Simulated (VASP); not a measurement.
All values below come from PBE GGA, VASP's PBE PAW potentials (set 64) (plane waves; VASP).

The input files of a VASP run:

File POSCAR:
```
MgBr2
1
    3.8745251914     0.0000000000     0.0000000000
   -1.9372625956     3.3554372288     0.0000000000
    0.0000000000     0.0000000000     7.1805435142
Mg Br
1 2
Direct
  0.0000000000   0.0000000000   0.0000000000
  0.3333330000   0.6666670000   0.2100652298
  0.6666670000   0.3333330000   0.7899347702
```

KPOINTS:
```
k-points along high-symmetry lines
10
Line-mode
Reciprocal
  0.000000   0.000000   0.000000 ! GAMMA
  0.500000   0.000000   0.000000 ! M

  0.500000   0.000000   0.000000 ! M
  0.333333   0.333333   0.000000 ! K

  0.333333   0.333333   0.000000 ! K
  0.000000   0.000000   0.000000 ! GAMMA

  0.000000   0.000000   0.000000 ! GAMMA
  0.000000   0.000000   0.500000 ! A

  0.000000   0.000000   0.500000 ! A
  0.500000   0.000000   0.500000 ! L

  0.500000   0.000000   0.500000 ! L
  0.333333   0.333333   0.500000 ! H

  0.333333   0.333333   0.500000 ! H
  0.000000   0.000000   0.500000 ! A

  0.500000   0.000000   0.500000 ! L
  0.500000   0.000000   0.000000 ! M

  0.333333   0.333333   0.500000 ! H
  0.333333   0.333333   0.000000 ! K
```

### INCAR
```
PREC = Accurate
ICHARG = 11
LCHARG = F
LASPH = T
ISMEAR = 0   # Gaussian
ENCUT = 400   # plane-wave cut-off (eV)
SIGMA = 0.05   # width (eV)
NELM = 100   # most electronic steps
LMAXMIX = 4
ALGO = Normal
SYSTEM = MgBr2
LWAVE = F
GGA = PE   # PBE
LREAL = F   # projection in real space or not
EDIFF = 1E-6   # SCF stop (eV)
```

POTCAR, in this order: Mg Br (PBE.64 set). Program: vasp_std. Read from the step before: CHGCAR.

Output

**OUTCAR**
```
 ion  position               nearest neighbor table
   1  0.000  0.000  0.000-   2 2.70   3 2.70   2 2.70   3 2.70   3 2.70   2 2.70
   2  0.333  0.667  0.210-   1 2.70   1 2.70   1 2.70
   3  0.667  0.333  0.790-   1 2.70   1 2.70   1 2.70
  LATTYP: Found a hexagonal cell.
 ALAT       =     3.8745251914
 C/A-ratio  =     1.8532705711
 Subroutine PRICEL returns:
 Original cell was already a primitive cell.
 Subroutine GETGRP returns: Found 12 space group operations
The static configuration has the point symmetry D_3d.
The dynamic configuration has the point symmetry D_3d.
 Subroutine INISYM returns: Found 12 space group operations
   k-points           NKPTS =     90   k-points in BZ     NKDIM =     90   number of bands    NBANDS=     12
   number of dos      NEDOS =    301   number of ions     NIONS =      3
   total plane-waves  NPLWV =  37632
   dimension x,y,z NGX =    28 NGY =   28 NGZ =   48
   dimension x,y,z NGXF=    56 NGYF=   56 NGZF=   96
   ions per type =               1   2
   PREC   = accura    normal or accurate (medium, high low for compatibility)
   ISTART =      0    job   : 0-new  1-cont  2-samecut
   ICHARG =     11    charge: 1-file 2-atom 10-const
   ISPIN  =      1    spin polarized calculation?
   LNONCOLLINEAR =      F non collinear calculations
   LSORBIT =      F    spin-orbit coupling
...
```

File OSZICAR:
```
       N       E                     dE             d eps       ncg     rms          rms(c)
DAV:   1     0.847658779514E+02    0.84766E+02   -0.54105E+03  2168   0.853E+02
DAV:   2    -0.165021275991E+01   -0.86416E+02   -0.79871E+02  3260   0.163E+02
DAV:   3    -0.872071818043E+01   -0.70705E+01   -0.70416E+01  2728   0.550E+01
DAV:   4    -0.881144335565E+01   -0.90725E-01   -0.90684E-01  2592   0.740E+00
DAV:   5    -0.881279785224E+01   -0.13545E-02   -0.13543E-02  2740   0.887E-01
DAV:   6    -0.881283162488E+01   -0.33773E-04   -0.33772E-04  2728   0.140E-01
DAV:   7    -0.881283264336E+01   -0.10185E-05   -0.10184E-05  2744   0.232E-02
DAV:   8    -0.881283267432E+01   -0.30954E-07   -0.30915E-07  2000   0.416E-03
   1 F= -.88128327E+01 E0= -.88128327E+01  d E =-.386385E-15
```

**OUTCAR**
```
 val. band max:       -1.0348618611   @ k =   0.0000   0.0000   0.0000

 cond. band min:       3.4310610958   @ k =   0.0000   0.0000   0.0000



 k-point     1 :       0.0000    0.0000    0.0000
  band No.  band energies     occupation
      1     -14.5380      2.00000
      2     -14.0214      2.00000
      3      -3.8884      2.00000
      4      -1.3615      2.00000
      5      -1.3615      2.00000
      6      -1.2089      2.00000
      7      -1.0349      2.00000
      8      -1.0349      2.00000
      9       3.4311      0.00000
     10       5.0590      0.00000
     11       7.7231      0.00000
     12       7.8640      0.00000

 k-point     2 :       0.0556    0.0000    0.0000
  band No.  band energies     occupation
      1     -14.5245      2.00000
      2     -14.0143      2.00000
      3      -3.8721      2.00000
      4      -1.5002      2.00000
      5      -1.3929      2.00000
      6      -1.1826      2.00000
      7      -1.1349      2.00000
      8      -1.0415      2.00000
      9       3.5642      0.00000
     10       5.1904      0.00000
     11       7.3955      0.00000
     12       7.9226      0.00000

 k-point     3 :       0.1111    0.0000    0.0000
  band No.  band energies     occupation
      1     -14.4849      2.00000
      2     -13.9940      2.00000
      3      -3.8266      2.00000
      4      -1.8135      2.00000
      5      -1.4768      2.00000
      6      -1.4058      2.00000
      7      -1.1594      2.00000
      8      -1.0653      2.00000
      9       3.9098      0.00000
     10       5.5338      0.00000
     11       6.9986      0.00000
     12       8.0809      0.00000

 k-point     4 :       0.1667    0.0000    0.0000
  band No.  band energies     occupation
      1     -14.4222      2.00000
      2     -13.9633      2.00000
      3      -3.7640      2.00000
      4      -2.2218      2.00000
      5      -1.7369      2.00000
      6      -1.5928      2.00000
      7      -1.1695      2.00000
...
```

The density is held fixed in this step, so its total energy and stress have no physical meaning. Without a dispersion term in the relaxation, distances and binding between the weakly bound layers, chains or molecules are unreliable, and so is what depends on them.

The structure comes from a computed database's MgBr2 entry (P-3m1); how it stands against other phases isn't given here. It was relaxed first, which changed the volume by +13 %.
